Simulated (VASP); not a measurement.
OSZICAR of a VASP run on BaF2 (space group Fm-3m):

File OSZICAR:
```
       N       E                     dE             d eps       ncg     rms          rms(c)
DAV:   1    -0.122485551624E+04   -0.12249E+04   -0.11776E+04   320   0.115E+03
DAV:   2    -0.137818318103E+04   -0.15333E+03   -0.14844E+03   400   0.282E+02
DAV:   3    -0.138316354025E+04   -0.49804E+01   -0.49764E+01   424   0.565E+01
DAV:   4    -0.138320533490E+04   -0.41795E-01   -0.41785E-01   440   0.440E+00
DAV:   5    -0.226463461146E+02    0.13606E+04   -0.35561E+00   368   0.183E+01    0.912E+00
DAV:   6    -0.202606435822E+02    0.23857E+01   -0.85137E+00   320   0.275E+01    0.446E+00
DAV:   7    -0.204631961872E+02   -0.20255E+00   -0.15308E+00   368   0.923E+00    0.349E+00
DAV:   8    -0.204221799931E+02    0.41016E-01   -0.73961E-02   416   0.265E+00    0.174E+00
DAV:   9    -0.204180564124E+02    0.41236E-02   -0.40491E-02   376   0.187E+00    0.841E-01
DAV:  10    -0.204210643721E+02   -0.30080E-02   -0.22221E-03   344   0.554E-01    0.516E-01
DAV:  11    -0.204236063347E+02   -0.25420E-02   -0.17204E-03   352   0.362E-01    0.334E-01
DAV:  12    -0.204255858988E+02   -0.19796E-02   -0.68189E-04   352   0.227E-01    0.210E-01
DAV:  13    -0.204267922250E+02   -0.12063E-02   -0.22404E-04   368   0.134E-01    0.128E-01
DAV:  14    -0.204274836788E+02   -0.69145E-03   -0.11063E-04   328   0.913E-02    0.796E-02
DAV:  15    -0.204278641308E+02   -0.38045E-03   -0.59368E-05   344   0.610E-02    0.507E-02
DAV:  16    -0.204280660224E+02   -0.20189E-03   -0.31865E-05   328   0.420E-02    0.328E-02
DAV:  17    -0.204281702966E+02   -0.10427E-03   -0.16455E-05   336   0.294E-02    0.214E-02
DAV:  18    -0.204282232554E+02   -0.52959E-04   -0.83357E-06   328   0.208E-02    0.141E-02
DAV:  19    -0.204282499120E+02   -0.26657E-04   -0.42102E-06   312   0.147E-02    0.930E-03
DAV:  20    -0.204282632485E+02   -0.13337E-04   -0.21281E-06   312   0.105E-02    0.622E-03
DAV:  21    -0.204282698904E+02   -0.66419E-05   -0.10472E-06   288   0.734E-03    0.418E-03
DAV:  22    -0.204282731844E+02   -0.32940E-05   -0.53435E-07   280   0.545E-03    0.283E-03
DAV:  23    -0.204282748127E+02   -0.16283E-05   -0.27011E-07   264   0.388E-03    0.192E-03
DAV:  24    -0.204282756149E+02   -0.80218E-06   -0.13200E-07   264   0.268E-03
   1 F= -.20428276E+02 E0= -.20428276E+02  d E =-.303213E-14
```

Q: Which electronic solver shows in the log?

A: It is blocked Davidson (ALGO = Normal, or the opening steps of other solvers). The INCAR had ALGO = Normal.

Q: Can the final energy be trusted as converged?

A: Self-consistency was reached. It stopped with EDIFF = 1E-6, NELM = 100 (HSE06 screened hybrid, plane waves, VASP's PBE PAW potentials (set 64)).

The structure comes from a computed database's BaF2 entry; how it stands against other phases isn't given here. The cell was not relaxed at this level. The run is one of a series of settings (HFRCUT removed, HFSCREEN = 0.2 against the base run), some of them coarse on purpose.
